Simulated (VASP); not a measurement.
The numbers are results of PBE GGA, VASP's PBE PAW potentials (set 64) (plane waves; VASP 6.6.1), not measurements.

A VASP calculation is set up with these files.

**KPOINTS**
```
Automatic mesh
0
Gamma
7 7 7
0 0 0
```

**INCAR**
```
SYSTEM=V3Si
PREC=Accurate; ENCUT=500; LREAL=F
LASPH=T
EDIFF=1E-6; NELM=100; ALGO=Normal
LMAXMIX=4
ISMEAR=1; SIGMA=0.1
GGA=PE
IBRION=2; NSW=40; ISIF=3
EDIFFG=-0.02; PSTRESS=300
LWAVE=F; LCHARG=F
```

**POSCAR**
```
V3Si
1
    4.5678195422    -0.0000000000    -0.0000000000
    0.0000000000     4.5678195422    -0.0000000000
    0.0000000000     0.0000000000     4.5678195422
V Si
6 2
Direct
  0.2500000000   0.0000000000   0.5000000000
  0.5000000000   0.2500000000   0.0000000000
  0.5000000000   0.7500000000   0.0000000000
  0.7500000000   0.0000000000   0.5000000000
  0.0000000000   0.5000000000   0.7500000000
  0.0000000000   0.5000000000   0.2500000000
  0.5000000000   0.5000000000   0.5000000000
  0.0000000000   0.0000000000   0.0000000000
```

POTCAR, in this order: V_sv Si (PBE.64 set). Program: vasp_std.

Output

File OSZICAR:
```
       N       E                     dE             d eps       ncg     rms          rms(c)
DAV:   1     0.135702011500E+04    0.13570E+04   -0.49161E+04  2056   0.188E+03
DAV:   2     0.107436852926E+02   -0.13463E+04   -0.13260E+04  2040   0.650E+02
DAV:   3    -0.745311845305E+02   -0.85275E+02   -0.83146E+02  2626   0.175E+02
DAV:   4    -0.770314619426E+02   -0.25003E+01   -0.24697E+01  2520   0.288E+01
DAV:   5    -0.770812308451E+02   -0.49769E-01   -0.49640E-01  2464   0.412E+00    0.573E+01
DAV:   6    -0.683427344695E+02    0.87385E+01   -0.66980E+01  2298   0.496E+01    0.841E+00
DAV:   7    -0.680837796948E+02    0.25895E+00   -0.25879E+00  2405   0.102E+01    0.754E+00
DAV:   8    -0.680083462777E+02    0.75433E-01   -0.30001E-01  2393   0.217E+00    0.715E-01
DAV:   9    -0.680050386907E+02    0.33076E-02   -0.15872E-02  2600   0.576E-01    0.503E-01
DAV:  10    -0.680044878198E+02    0.55087E-03   -0.27248E-03  2556   0.332E-01    0.128E-01
DAV:  11    -0.680044972349E+02   -0.94150E-05   -0.82313E-05  2536   0.569E-02    0.424E-02
DAV:  12    -0.680044858652E+02    0.11370E-04   -0.70660E-06  1895   0.176E-02    0.167E-02
DAV:  13    -0.680044865720E+02   -0.70673E-06   -0.19567E-06  1744   0.579E-03
   1 F= -.50158626E+02 E0= -.50156915E+02  d E =-.501586E+02
       N       E                     dE             d eps       ncg     rms          rms(c)
DAV:   1    -0.807408229431E+02   -0.12736E+02   -0.35177E+02  2061   0.160E+02    0.537E+01
DAV:   2    -0.662750924748E+02    0.14466E+02   -0.81623E+01  2139   0.658E+01    0.892E+00
DAV:   3    -0.659242473248E+02    0.35085E+00   -0.15707E+00  2340   0.824E+00    0.595E+00
DAV:   4    -0.657660914634E+02    0.15816E+00   -0.12931E+00  2143   0.405E+00    0.114E+00
DAV:   5    -0.657416722264E+02    0.24419E-01   -0.70844E-02  2293   0.135E+00    0.112E+00
DAV:   6    -0.657357377239E+02    0.59345E-02   -0.12899E-02  2363   0.500E-01    0.340E-01
DAV:   7    -0.657323884581E+02    0.33493E-02   -0.23838E-02  2325   0.503E-01    0.168E-01
DAV:   8    -0.657324054844E+02   -0.17026E-04   -0.50437E-04  2436   0.124E-01    0.158E-01
DAV:   9    -0.657323533064E+02    0.52178E-04   -0.11799E-04  2293   0.447E-02    0.242E-02
DAV:  10    -0.657323415206E+02    0.11786E-04   -0.95812E-05  2420   0.402E-02    0.541E-02
DAV:  11    -0.657323408720E+02    0.64862E-06   -0.12314E-05  1840   0.179E-02    0.956E-03
DAV:  12    -0.657323408104E+02    0.61542E-07   -0.19661E-07  1245   0.284E-03
   2 F= -.49741816E+02 E0= -.49740113E+02  d E =0.416810E+00
       N       E                     dE             d eps       ncg     rms          rms(c)
DAV:   1    -0.753635164164E+02   -0.96312E+01   -0.18580E+02  2121   0.122E+02    0.329E+01
DAV:   2    -0.679799839967E+02    0.73835E+01   -0.63869E+01  2112   0.506E+01    0.631E+00
DAV:   3    -0.676123192191E+02    0.36766E+00   -0.19267E+00  2140   0.771E+00    0.258E+00
DAV:   4    -0.675307426051E+02    0.81577E-01   -0.75939E-01  2239   0.281E+00    0.103E+00
DAV:   5    -0.675182529845E+02    0.12490E-01   -0.72625E-02  2412   0.147E+00    0.610E-01
DAV:   6    -0.675182385468E+02    0.14438E-04   -0.65026E-03  2601   0.557E-01    0.114E-01
DAV:   7    -0.675180210035E+02    0.21754E-03   -0.12226E-03  2377   0.122E-01    0.540E-02
DAV:   8    -0.675180340788E+02   -0.13075E-04   -0.39642E-05  2219   0.364E-02    0.189E-02
DAV:   9    -0.675180364878E+02   -0.24090E-05   -0.15417E-05  1981   0.171E-02    0.538E-03
DAV:  10    -0.675180364690E+02    0.18803E-07   -0.15796E-06  1566   0.655E-03
   3 F= -.50262154E+02 E0= -.50260691E+02  d E =-.103528E+00
```

### OUTCAR
```
------------------------ aborting loop because EDIFF is reached ----------------------------------------
  FORCE on cell =-STRESS in cart. coord.  units (eV):
  Direction    XX          YY          ZZ          XY          YZ          ZX
  --------------------------------------------------------------------------------------
  Total       17.1046373     17.1046373     17.1046373      0.0000000      0.0000000      0.0000000
  in kB      297.3705494    297.3705494    297.3705494      0.0000000      0.0000000      0.0000000
  external PRESSURE =      -2.6294506 kB  Pullay stress =     300.0000000 kB
  volume of cell :       92.16
      direct lattice vectors                 reciprocal lattice vectors
     4.516917574 -0.000000000 -0.000000000     0.221389915 -0.000000000 -0.000000000
     0.000000000  4.516917574 -0.000000000     0.000000000  0.221389915  0.000000000
     0.000000000 -0.000000000  4.516917574     0.000000000  0.000000000  0.221389915
  FREE ENERGIE OF THE ION-ELECTRON SYSTEM (eV)
  ---------------------------------------------------
  free  energy   TOTEN  =       -67.5180364690 eV

  energy  without entropy=      -67.5136454310  energy(sigma->0) =      -67.51657279
  enthalpy is  TOTEN    =       -50.2621542055 eV   P V=       17.2558822635

 reached required accuracy - stopping structural energy minimisation
```
(Selected blocks of OUTCAR.)

CONTCAR:
```
V3Si
   1.00000000000000
     4.5169175743046734   -0.0000000000000000   -0.0000000000000000
     0.0000000000000000    4.5169175743046734   -0.0000000000000000
     0.0000000000000000   -0.0000000000000000    4.5169175743046734
  V               Si
     6     2
Direct
     0.2500000000000000    0.0000000000000000    0.5000000000000000
     0.5000000000000000    0.2500000000000000    0.0000000000000000
     0.5000000000000000    0.7500000000000000    0.0000000000000000
     0.7500000000000000    0.0000000000000000    0.5000000000000000
     0.0000000000000000    0.5000000000000000    0.7500000000000000
     0.0000000000000000    0.5000000000000000    0.2500000000000000
     0.5000000000000000    0.5000000000000000    0.5000000000000000
     0.0000000000000000    0.0000000000000000    0.0000000000000000
```

Energy and stress use the plane-wave basis of the starting cell.

The compound is V3Si in the A15 structure. This run relaxes it under an external pressure of 30 GPa. Symmetry was kept, so distortions that lower it aren't found. The run is not spin-polarised, so no magnetic state was tried.
